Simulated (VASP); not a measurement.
Method: PBEsol GGA, VASP's PBE PAW potentials (set 64) (plane waves; VASP).

The input files of a VASP run:

INCAR:
```
SYSTEM = WSb
PREC = Accurate
ENCUT = 400
EDIFF = 1E-7
NELM = 100
ALGO = Normal
LREAL = .FALSE.
LASPH = .TRUE.
ISMEAR = -5
GGA = PS
LMAXMIX = 6
LWAVE = .FALSE.
LCHARG = .TRUE.
LORBIT = 11
NEDOS = 601
ISIF = 2
```

### POSCAR
```
WSb
1
    0.0000000000     2.7409236114     2.7409236114
    2.7409236114     0.0000000000     2.7409236114
    2.7409236114     2.7409236114     0.0000000000
W Sb
1 1
Direct
  0.0000000000   0.0000000000   0.0000000000
  0.5000000000   0.5000000000   0.5000000000
```

**KPOINTS**
```
kpoints
0
Gamma
13 13 13
```

POTCAR, in this order: W_sv Sb (PBE.64 set). Program: vasp_std.

Unless said otherwise, spin-orbit coupling is left out, though it shifts the bands of the heavy elements here.

Question: Estimate the energy per atom (σ→0), band gap (on the k-mesh).

Answer: 
```json
{
 "energy per atom (σ→0)": "-7.836 eV/atom",
 "band gap (on the k-mesh)": "none (metal, semimetal or under 0.01 eV)"
}
```

OSZICAR:
```
...
DAV:   6    -0.157023909329E+02    0.53213E+00   -0.25020E+00  2369   0.127E+01    0.488E+00
DAV:   7    -0.156819569447E+02    0.20434E-01   -0.60446E-02  2424   0.206E+00    0.306E+00
DAV:   8    -0.156728742016E+02    0.90827E-02   -0.14608E-02  2574   0.782E-01    0.189E-01
DAV:   9    -0.156726900789E+02    0.18412E-03   -0.39189E-04  2374   0.137E-01    0.549E-02
DAV:  10    -0.156726513432E+02    0.38736E-04   -0.46866E-05  2589   0.766E-02    0.271E-02
DAV:  11    -0.156726520078E+02   -0.66459E-06   -0.16333E-06  2539   0.126E-02    0.297E-03
DAV:  12    -0.156726519306E+02    0.77244E-07   -0.21073E-07  2034   0.503E-03
   1 F= -.15672652E+02 E0= -.15672652E+02  d E =0.000000E+00
```

The structure was generated: WSb was put into the rock salt type (Fm-3m), which need not be its known phase. It was relaxed first, which changed the volume by -40 %. The electron count is odd and the run is not spin-polarised, which forces a metal.
